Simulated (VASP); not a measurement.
Level of theory: PBEsol GGA, VASP's PBE PAW potentials (set 64) (plane waves; VASP).

The input files of a VASP run:

INCAR:
```
# general
SYSTEM = KMgH3
PREC   = Accurate
ENCUT  = 400
LREAL  = .False.
LASPH  = .True.

# electronic loop
EDIFF  = 1E-6
NELM   = 100
ALGO   = Normal

# smearing
ISMEAR = 0
SIGMA  = 0.05

# functional
GGA    = PS

# ions
IBRION = 2
NSW    = 60
ISIF   = 3
EDIFFG = -0.02

# output
LWAVE  = .False.
LCHARG = .False.
```

KPOINTS:
```
Automatic mesh
0
Gamma
5 5 5
0 0 0
```

**POSCAR**
```
KMgH3
1.0
  3.9881000000   0.0000000000   0.0000000000
  0.0000000000   3.9881000000   0.0000000000
  0.0000000000   0.0000000000   3.9881000000
K Mg H
1 1 3
Cartesian
  0.0000000000   0.0000000000   0.0000000000
  1.9940500000   1.9940500000   1.9940500000
  1.9940500000   0.0000000000   1.9940500000
  0.0000000000   1.9940500000   1.9940500000
  1.9940500000   1.9940500000   0.0000000000
```

POTCAR, in this order: K_sv Mg H (PBE.64 set). Program: vasp_std.

What VASP printed:

**OSZICAR**
```
       N       E                     dE             d eps       ncg     rms          rms(c)
DAV:   1     0.436369420764E+02    0.43637E+02   -0.53366E+03   220   0.915E+02
DAV:   2    -0.126330302151E+02   -0.56270E+02   -0.54812E+02   238   0.217E+02
DAV:   3    -0.150778505098E+02   -0.24448E+01   -0.24395E+01   300   0.436E+01
DAV:   4    -0.151225779557E+02   -0.44727E-01   -0.44705E-01   346   0.513E+00
DAV:   5    -0.151236754299E+02   -0.10975E-02   -0.10974E-02   277   0.615E-01    0.600E+00
DAV:   6    -0.143584596673E+02    0.76522E+00   -0.63691E-01   235   0.498E+00    0.390E+00
DAV:   7    -0.141131422721E+02    0.24532E+00   -0.75382E-01   256   0.488E+00    0.158E+00
DAV:   8    -0.141194755995E+02   -0.63333E-02   -0.41383E-02   310   0.190E+00    0.204E-01
DAV:   9    -0.141195628212E+02   -0.87222E-04   -0.15864E-03   282   0.306E-01    0.909E-02
DAV:  10    -0.141196423883E+02   -0.79567E-04   -0.17431E-04   264   0.107E-01    0.663E-03
DAV:  11    -0.141196428818E+02   -0.49355E-06   -0.41725E-06   269   0.175E-02
   1 F= -.14119643E+02 E0= -.14119643E+02  d E =-.141196E+02
       N       E                     dE             d eps       ncg     rms          rms(c)
DAV:   1    -0.141239809514E+02   -0.43386E-02   -0.80515E-02   235   0.313E+00    0.424E-01
DAV:   2    -0.141216954481E+02    0.22855E-02   -0.70171E-03   257   0.940E-01    0.168E-01
DAV:   3    -0.141209876368E+02    0.70781E-03   -0.21554E-03   391   0.409E-01    0.149E-01
DAV:   4    -0.141210270444E+02   -0.39408E-04   -0.44446E-05   349   0.533E-02    0.494E-02
DAV:   5    -0.141210302080E+02   -0.31636E-05   -0.13226E-04   341   0.773E-02    0.755E-03
DAV:   6    -0.141210315443E+02   -0.13363E-05   -0.13938E-06   250   0.105E-02    0.391E-03
DAV:   7    -0.141210318681E+02   -0.32380E-06   -0.17209E-07   134   0.399E-03
   2 F= -.14121032E+02 E0= -.14121032E+02  d E =-.138899E-02
       N       E                     dE             d eps       ncg     rms          rms(c)
DAV:   1    -0.141254644678E+02   -0.44329E-02   -0.10273E-01   235   0.354E+00    0.479E-01
DAV:   2    -0.141225412587E+02    0.29232E-02   -0.89872E-03   257   0.107E+00    0.190E-01
DAV:   3    -0.141216361061E+02    0.90515E-03   -0.27739E-03   388   0.465E-01    0.169E-01
DAV:   4    -0.141216861840E+02   -0.50078E-04   -0.56794E-05   338   0.618E-02    0.556E-02
DAV:   5    -0.141216893056E+02   -0.31217E-05   -0.17011E-04   344   0.881E-02    0.864E-03
DAV:   6    -0.141216909411E+02   -0.16355E-05   -0.19145E-06   247   0.123E-02    0.457E-03
DAV:   7    -0.141216912963E+02   -0.35516E-06   -0.25013E-07   131   0.484E-03
   3 F= -.14121691E+02 E0= -.14121691E+02  d E =-.204841E-02
```

OUTCAR:
```
------------------------ aborting loop because EDIFF is reached ----------------------------------------
  FORCE on cell =-STRESS in cart. coord.  units (eV):
  Direction    XX          YY          ZZ          XY          YZ          ZX
  --------------------------------------------------------------------------------------
  Total       -0.0210001     -0.0210001     -0.0210001     -0.0000000      0.0000000     -0.0000000
  in kB       -0.5385448     -0.5385448     -0.5385448     -0.0000000      0.0000000     -0.0000000
  external PRESSURE =      -0.5385448 kB  Pullay stress =       0.0000000 kB
  volume of cell :       62.48
      direct lattice vectors                 reciprocal lattice vectors
     3.967985498 -0.000000000  0.000000000     0.252017050 -0.000000000 -0.000000000
     0.000000000  3.967985498  0.000000000     0.000000000  0.252017050  0.000000000
     0.000000000 -0.000000000  3.967985498    -0.000000000 -0.000000000  0.252017050
 POSITION                                       TOTAL-FORCE (eV/Angst)
 -----------------------------------------------------------------------------------
      0.00000      0.00000      0.00000         0.000000      0.000000      0.000000
      1.98399      1.98399      1.98399        -0.000000      0.000000      0.000000
      1.98399     -0.00000      1.98399         0.000000     -0.000000      0.000000
      0.00000      1.98399      1.98399         0.000000     -0.000000      0.000000
      1.98399      1.98399      0.00000         0.000000     -0.000000      0.000000
 -----------------------------------------------------------------------------------
    total drift:                               -0.000000     -0.000000      0.000000
  FREE ENERGIE OF THE ION-ELECTRON SYSTEM (eV)
  ---------------------------------------------------
  free  energy   TOTEN  =       -14.1216912963 eV

  energy  without entropy=      -14.1216912963  energy(sigma->0) =      -14.12169130

 reached required accuracy - stopping structural energy minimisation
```
(Selected blocks of OUTCAR.)

File CONTCAR:
```
KMgH3
   1.00000000000000
     3.9679854981379101   -0.0000000000000000    0.0000000000000000
     0.0000000000000000    3.9679854981379101    0.0000000000000000
     0.0000000000000000   -0.0000000000000000    3.9679854981379101
  K               Mg              H
     1     1     3
Direct
     0.0000000000000000    0.0000000000000000    0.0000000000000000
     0.5000000000000000    0.5000000000000000    0.5000000000000000
     0.5000000000000000    0.0000000000000000    0.5000000000000000
     0.0000000000000000    0.5000000000000000    0.5000000000000000
     0.5000000000000000    0.5000000000000000    0.0000000000000000
```

The structure comes from a computed database's KMgH3 entry (Pm-3m); how it stands against other phases isn't given here. This run relaxes it. Symmetry was kept, so distortions that lower it aren't found. The start is the database's own cell.
